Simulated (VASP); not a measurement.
CdI$_{2}$ (1T layered) relaxed at rising pressure, in one space group throughout; other phases were not tried. The pressures are those reached. Level of theory: PBEsol GGA, VASP's PBE PAW potentials (set 64) (plane waves; VASP 6.6.1).

Without a dispersion term in the relaxation, distances and binding between the weakly bound layers, chains or molecules are unreliable, and so is what depends on them.

```csv
P (GPa),V (Å³/atom),k-mesh
0.00,35.712,6×6×4
5.02,29.929,6×6×4
9.97,27.524,7×7×4
20.05,24.570,7×7×4
29.98,22.714,7×7×4
```

A change of mesh leaves a small step in the series.

Question: Fit an equation of state and predict the volume at 45.02 GPa.

Answer: Least squares on the third-order Birch-Murnaghan form, P = (3B0/2)(y⁷ − y⁵)[1 + (3/4)(B′ − 4)(y² − 1)] with y = (V0/V)^(1/3), gives V0 = 35.509 Å³/atom, B0 = 19 GPa and B′ = 5.8, and so 20.914 Å³/atom. The run gave 20.672 Å³/atom, -1.2 % from the fit.

Pressures at which the relaxation failed are left out.

The compound is CdI2 in the 1T layered structure.
